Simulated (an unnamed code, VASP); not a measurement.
# AlN: VASP beside the unnamed code, part 2 of 2

Wanted: the spread between two codes on one cell, functional and k mesh. The cell is taken from a series of runs on this material, whose earlier steps may have relaxed, scaled, displaced or heated it; both programs get it as it stands.

VASP 6.6.1 and the unnamed code.

So far: Starting point; VASP: relaxation of cell and atoms, PBEsol.

## 3. The unnamed code: relaxation of cell and atoms, PBEsol

Level of this step: the unnamed code beside VASP: Kohn-Sham DFT, plane waves, PBEsol (unnamed code).

The unnamed code runs on its PAW soft_1 files.

The same cell, functional, mesh and smearing now go to the unnamed code.

Contents of input.yaml:

```yaml
crystal:
  lattice:
    - [0.0, 4.05, 4.05]
    - [4.05, 0.0, 4.05]
    - [4.05, 4.05, 0.0]
  atoms:
    - { symbol: Al, position: [0.0, 0.0, 0.0] }
    - { symbol: Al, position: [0.0, 0.0, 0.5] }
    - { symbol: Al, position: [0.0, 0.5, 0.0] }
    - { symbol: Al, position: [0.0, 0.5, 0.5] }
    - { symbol: Al, position: [0.5, 0.0, 0.0] }
    - { symbol: Al, position: [0.5, 0.0, 0.5] }
    - { symbol: Al, position: [0.5, 0.5, 0.0] }
    - { symbol: Al, position: [0.5, 0.5, 0.5] }
    - { symbol: "N", position: [0.25, 0.25, 0.25] }
    - { symbol: "N", position: [0.25, 0.25, 0.75] }
    - { symbol: "N", position: [0.25, 0.75, 0.25] }
    - { symbol: "N", position: [0.25, 0.75, 0.75] }
    - { symbol: "N", position: [0.75, 0.25, 0.25] }
    - { symbol: "N", position: [0.75, 0.25, 0.75] }
    - { symbol: "N", position: [0.75, 0.75, 0.25] }
    - { symbol: "N", position: [0.75, 0.75, 0.75] }
kpoints:
  mp_grid: { grid: [6, 6, 6] }
scf:
  occupations: { method: fermi_dirac, width: 0.02 }
hamiltonian:
  xc: pbesol
  pseudopotentials: { kind: paw, paw: { folder: soft_1 }, xc_functional: pbe }
basis:
  ecutwfc: 600
output:
  forces: true
  stress: true
relax:
  f_tol: 0.005
  max_steps: 70
  cell: { stress_tol: 0.02, p_target: 0 }
```

Launch:

```bash
$ dft run input.yaml --threads 4 --pin off --max-ram 10240MiB --backend cpu --events-out ev --progress --plain --runs-dir out
```

Numbers of over 12 decimals in the logs are rounded to 6 here.

The program printed:

```text
Engine: dft, aarch64-unknown-linux-gnu
Pseudopotentials: kind: paw
Pseudopotential: Al, paw, valence charge 3, recommended cutoff 420 eV (normal), soft_1/Al.paw
Pseudopotential: N, paw, valence charge 5, recommended cutoff 420 eV (normal), soft_1/N.paw
Functional definition: PBEsol
  exchange = pbesol_x
  correlation = pbesol_c
Crystal: 16 atoms, lattice volume = 132.860 Å³
Basis set: ecut = 600 eV, 4477 PW (Γ), exchange–correlation on 96×96×96 points (8 copies of the dense FFT grid, shifted against one another)
Bands: 48, of which v1, the nominal top of the filled ones, is band 32 counted from 1 (31 counted from 0)
Symmetry: 384 space group operations
Space group: Fm-3m (ITA 225), of the structure as read, at distance tolerance 5.1e-5 Å
k-points: 16 of 216
Non-local potential: Al, projectors of the file, l = 0: 2, l = 1: 2, l = 2: 1
Non-local potential: N, projectors of the file, l = 0: 2, l = 1: 2, l = 2: 1
PAW form: soft (Blöchl's): semilocal exchange-correlation on the pseudo side does not see the compensation charge
PAW frozen core: Al, regenerated for the run's functional, and the local potential with it (the file was generated under x = pbe(κ = 0.804, μ = 0.219515), c = pbe(β = 0.066725))
PAW frozen core: N, regenerated for the run's functional, and the local potential with it (the file was generated under x = pbe(κ = 0.804, μ = 0.219515), c = pbe(β = 0.066725))
PAW one-centre angular grid: Al, 110 points (default); XC on 64 Gauss nodes
PAW one-centre angular grid: N, 110 points (default); XC on 64 Gauss nodes
Initial density: superposition of atomic densities (chi_scale 0.1, normalization cell, long waves kept (reshape's long-wave potential 0.00 eV rms))
Initial wavefunctions: pseudopotential atomic-orbital guess
Functional: x = pbesol(κ = 0.804, μ = 0.123457), c = pbesol(β = 0.046)
SCF iter   1: F=—  HF=-7253.753864 eV  |F-HF|=—  |Δ(HF+E_count)|=         —  Δρ=1.23e-1  dr2=2.30e1  ethr=3.10e-3  ⟨swp⟩=10.2  Hψ=4142  notcnv=0  defer=15
preconditioner: auto → Resta (q_TF=auto, 2.416 Å⁻¹)  ε∞=3.8  [insulator: Δε(μ)=6.401 eV  Ē_g=15.399 eV  σ=0.020 eV  W_gap=1.00  n_scr=26 (ndim 8)  ℏωp=25.8 eV  f_vac=0.000  D(μ)=0.00/eV (n_scr^D=0)  ε∞_Penn≈3.8]
SCF iter   2: F=—  HF=-7246.695637 eV  |F-HF|=—  |Δ(HF+E_count)|=    7.06e0  Δρ=4.16e-2  dr2=1.47e0  ethr=3.10e-3  ⟨swp⟩=3.8  Hψ=1611  notcnv=0  defer=152
SCF iter   3: F=—  HF=-7246.200146 eV  |F-HF|=—  |Δ(HF+E_count)|=   4.95e-1  Δρ=2.09e-2  dr2=3.36e-1  ethr=2.29e-3  ⟨swp⟩=1.9  Hψ=730  notcnv=0  defer=152
SCF iter   4: F=—  HF=-7246.075616 eV  |F-HF|=—  |Δ(HF+E_count)|=   1.25e-1  Δρ=1.37e-3  dr2=1.30e-3  ethr=5.25e-4  ⟨swp⟩=2.8  Hψ=970  notcnv=0  defer=152
SCF iter   5: F=—  HF=-7246.075333 eV  |F-HF|=—  |Δ(HF+E_count)|=   2.82e-4  Δρ=1.56e-4  dr2=2.42e-5  ethr=2.03e-6  ⟨swp⟩=2.1  Hψ=1120  notcnv=0  defer=152
SCF iter   6: F=—  HF=-7246.075234 eV  |F-HF|=—  |Δ(HF+E_count)|=   9.95e-5  Δρ=1.45e-5  dr2=1.92e-7  ethr=3.78e-8  ⟨swp⟩=2.0  Hψ=1167  notcnv=0  defer=152
SCF iter   7: F=-7246.075234 eV  HF=-7246.075234 eV  |F-HF|=8.73e-11  |Δ(HF+E_count)|=   6.16e-9  Δρ=1.39e-6  dr2=1.66e-9  ethr=1.56e-10  ⟨swp⟩=3.1  Hψ=1865  notcnv=0
SCF 1 converged in 7 iterations: F = -7246.075234 eV  dr2 = 1.66e-9
  greatest PAW one-centre occupation: 0.783 electrons in one spin orbital (limit 2), on the N atom at site 15 (counted from 0), in its partial waves of l = 0
relax step   1: F+E_penalty+E_count = -7246.07523395 eV  Δ(F+E_penalty+E_count) = +0.000e0 eV  max|allowed force component| = 2.166e-26 eV/Å  Δτ_max = 0.0000 Å  P = -1.055 GPa  Ω = 132.860 Å³  (7 SCF iters, dr2 threshold 1.00e-7 eV, accepted)
[...]
relax step   2: F+E_penalty+E_count = -7246.07653590 eV  Δ(F+E_penalty+E_count) = -1.302e-3 eV  max|allowed force component| = 1.276e-25 eV/Å  Δτ_max = 0.0000 Å  P = -0.559 GPa  Ω = 132.605 Å³  energy of the carried Pulay correction = +1.689e-5 eV  (3 SCF iters, dr2 threshold 1.60e-6 eV, accepted)
[...]
relax step   3: F+E_penalty+E_count = -7246.07704663 eV  Δ(F+E_penalty+E_count) = -5.107e-4 eV  max|allowed force component| = 1.804e-26 eV/Å  Δτ_max = 0.0000 Å  P = +0.008 GPa  Ω = 132.319 Å³  energy of the carried Pulay correction = +3.588e-5 eV  (4 SCF iters, dr2 threshold 7.81e-7 eV, accepted)
[...]
relax step   4: F+E_penalty+E_count = -7246.07701711 eV  Δ(F+E_penalty+E_count) = +2.953e-5 eV  max|allowed force component| = 4.168e-28 eV/Å  Δτ_max = 0.0000 Å  P = +0.008 GPa  Ω = 132.319 Å³  stress off target by 7.64e-3 GPa  SCF on the basis re-selected at this cell (its energy is not comparable with the rows above)  (4 SCF iters)
basis re-selected at this cell: Δ(F+E_penalty+E_count) = +2.953e-5 eV, ΔP = -0.001 GPa vs the last step (what re-selecting the basis moved, of the pressure what is left beyond the Pulay correction that the steps carried, after the strain that the cell walked since its last selection, with what the two solves' SCF thresholds leave and, on support functions, any second-order correction that the steps lacked; it is no m [...]
SCF converged after 4 iterations
Free energy (F): -7246.077017 eV
Harris-Foulkes:  -7246.077017 eV  (|F-HF|=1.09e-11)
Internal energy: -7246.077017 eV  (E = F + TS)
E sigma→0 (E₀):  -7246.077017 eV
Fermi energy:    13.399463 eV
--- Per-component energies (eV) ---
  E_band       = 303.579620
  E_kinetic    = 1276.775885
  E_local      = -1238.217220  (includes V_loc(G=0)·N_el)
  E_nonlocal   = 349.735383
  E_hartree    = 487.282318
  E_xc         = -795.773413
  E_vxc        = -868.400515  (∫ρ·V_xc dr)
  E_paw        = -4640.681038  (= ΣΔE_a)
  E_vpaw       = -190.878494  (= ΣTr[D̂ρ^β])
  E_aug_tail   = 0.000100  (compensation charges beyond the density's cutoff)
  E_ewald      = -2685.576935
  E_core_change = 0.377903  (= ΣΔE_core)
  E_smearing   = -0.000000  (= −TS)
  E_closure    = -0.000000  (closes the sum)
  Σ components = -7246.077017   (vs F -7246.077017, Δ=0.00e0)
--- Forces (eV/Å), atoms counted from 1 ---
  atom   1  Al    -0.00000000     0.00000000    -0.00000000
  atom   2  Al    -0.00000000     0.00000000     0.00000000
  atom   3  Al    -0.00000000     0.00000000    -0.00000000
  atom   4  Al    -0.00000000     0.00000000    -0.00000000
  atom   5  Al    -0.00000000     0.00000000    -0.00000000
  atom   6  Al    -0.00000000     0.00000000    -0.00000000
  atom   7  Al    -0.00000000     0.00000000    -0.00000000
  atom   8  Al    -0.00000000     0.00000000     0.00000000
  atom   9  N      0.00000000    -0.00000000    -0.00000000
  atom  10  N      0.00000000    -0.00000000    -0.00000000
  atom  11  N      0.00000000    -0.00000000     0.00000000
  atom  12  N     -0.00000000    -0.00000000    -0.00000000
  atom  13  N      0.00000000    -0.00000000    -0.00000000
  atom  14  N      0.00000000    -0.00000000    -0.00000000
  atom  15  N      0.00000000    -0.00000000     0.00000000
  atom  16  N      0.00000000    -0.00000000     0.00000000
  max |Σ_I F_I| component: 9.53e-28 eV/Å
--- Stress (GPa, compression-positive) ---
        0.007641      -0.000000      -0.000000
        0.000000       0.007641       0.000000
       -0.000000      -0.000000       0.007641
  P = ⅓ Tr σ = 0.0076 GPa (0.076 kbar)
--- Relaxed structure (3 steps of the walk, 3 accepted, 1 SCFs on fresh bases) ---
  F+E_penalty+E_count = -7246.07701711 eV   max|allowed force component| = 4.168e-28 eV/Å   (the final SCF, on the basis selected at the relaxed cell)
  cell:  # Å, volume = 132.3186 Å³
    - [0, 4.044488, 4.044488]
    - [4.044488, 0, 4.044488]
    - [4.044488, 4.044488, 0]
  atoms:
    - { symbol: Al, position: [0, 0, 0] }
    - { symbol: Al, position: [0, 0, 0.500000] }
    - { symbol: Al, position: [0.0, 0.500000, 0.0] }
    - { symbol: Al, position: [0.0, 0.500000, 0.500000] }
    - { symbol: Al, position: [0.500000, 0.0, 0.0] }
    - { symbol: Al, position: [0.500000, 0.0, 0.500000] }
    - { symbol: Al, position: [0.500000, 0.500000, 0.0] }
    - { symbol: Al, position: [0.500000, 0.500000, 0.500000] }
    - { symbol: N, position: [0.250000, 0.250000, 0.250000] }
    - { symbol: N, position: [0.250000, 0.250000, 0.750000] }
    - { symbol: N, position: [0.250000, 0.750000, 0.250000] }
    - { symbol: N, position: [0.25, 0.750000, 0.750000] }
    - { symbol: N, position: [0.750000, 0.250000, 0.250000] }
    - { symbol: N, position: [0.750000, 0.25, 0.750000] }
    - { symbol: N, position: [0.750000, 0.750000, 0.25] }
    - { symbol: N, position: [0.750000, 0.750000, 0.750000] }
```

Together with a second run for the bands and any earlier pass of the relaxation (not shown), it took 23 s on 4 threads of Arm Neoverse N1, shared host.

The column dr2 measures how far the density is from self-consistency, as an energy; F and HF (Harris–Foulkes) agree once it is small.

## 4. Side by side

Known differences besides the potentials themselves: the unnamed code makes its cores anew for this functional, VASP keeps those of its PBE data sets; the unnamed code adds a Pulay correction to the stress that steers its cell, VASP none. Total energies have different zeros and are not compared.

The two programs side by side:

| quantity | unnamed code | VASP | difference |
| --- | --- | --- | --- |
| volume (Å³) | 132.32 | 132.26 | +0.04 % |
| edge a after relaxation, in the typed setting (Å) | 5.720 | 5.719 | +0.01 % |

## 5. What came out

```yaml
difference_in_volume_relaxation_of_cell_and_atoms_pbesol: 0.042 %
```

In words: The difference in volume is 0.042 % (relaxation of cell and atoms, PBEsol), within the 1.2 % picked in this series as the mark of a large difference, as far as the stopping tolerances let one tell. Such differences can come from data sets, numerical settings and the points named under the comparisons, not from the functional's error against experiment.

[Lines on the potential files, build, host, timing and source positions are cut from VASP's logs without a mark.]

[Logs are printed without paths, hosts, clocks, repeated set-up lines and the standing remarks that a program may print on its own settings, such as how far it seeks lower states.]

[Hosts, paths, dates, database ids (printed as entryN), source tags and the programs' standing remarks are cut or masked in the printed files.]

[VASP runs that did not converge can be left out without a line of their own.]
